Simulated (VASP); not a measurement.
Write the native input for VASP 6.6.1 that does the following.

```yaml
Task: single point
Functional: PBEsol
Dispersion: D4
Potentials_or_basis: VASP PAW PBE potentials, release 64 (S, Mo_sv, Se)
Cutoff: 520 eV
k_mesh: 12 × 12 × 1
Occupations: gaussian, width 0.04 eV
Spin: no spin polarisation
Dipole_correction: yes
Further_INCAR_settings: ALGO = Normal; EDIFF = 1e-07; NBANDS = 20
```

The structure of MoSeS lies in POSCAR:

```
MoSeS
1.0
    3.2356011325      0.0000000000      0.0000000000
   -1.6178005663      2.8021127773      0.0000000000
    0.0000000000      0.0000000000     24.5200000000
S Mo Se
1 1 1
Direct
    0.0000000000      0.0000000000      0.5534776713
    0.3333333333      0.6666666667      0.6147975939
    0.0000000000      0.0000000000      0.6835215252
```

The cell was built by a generator and needn't be a form met in nature.

These files were run (other wordings do the same):

INCAR

```
SYSTEM = MoSeS
PREC = Accurate ; ENCUT = 520
EDIFF = 1E-7 ; ISMEAR = 0
SIGMA = 0.04 ; LREAL = .False.
LASPH = .True. ; NELM = 100
ALGO = Normal ; ISIF = 2
LWAVE = .False. ; LCHARG = .True.
LDIPOL = .True. ; IDIPOL = 3
DIPOL = 0.5 0.5 0.617 ; GGA = PS
IVDW = 13 ; LELF = .True.
LVHAR = .True. ; LVACPOTAV = .True.
NBANDS = 20
```

KPOINTS

```
Automatic mesh
0
Gamma
  12 12 1
  0 0 0
```

Potentials or basis: VASP PAW PBE potentials, release 64 (S, Mo_sv, Se).

Launch:

```console
$ cat potpaw_PBE.64/S/POTCAR potpaw_PBE.64/Mo_sv/POTCAR potpaw_PBE.64/Se/POTCAR > POTCAR
$ mpirun -np 1 vasp_std > vasp.out
```

Results of the run:

| Quantity | Value |
| --- | --- |
| Largest force | 0.120 eV/Å |
| Band gap on the k mesh | 1.50 eV, indirect (least direct gap 1.58 eV) |
| Dispersion energy per atom | -0.175 eV |
| Ionisation potential of the upper face | 5.29 eV |

Caveat: the PAW data sets were made with another functional, which shifts forces and pressure a little.

Wall time 2.2 min on 1 thread of Intel(R) Xeon(R) 6975P-C (Granite Rapids), with other jobs on the host, peak memory 0.35 GiB.
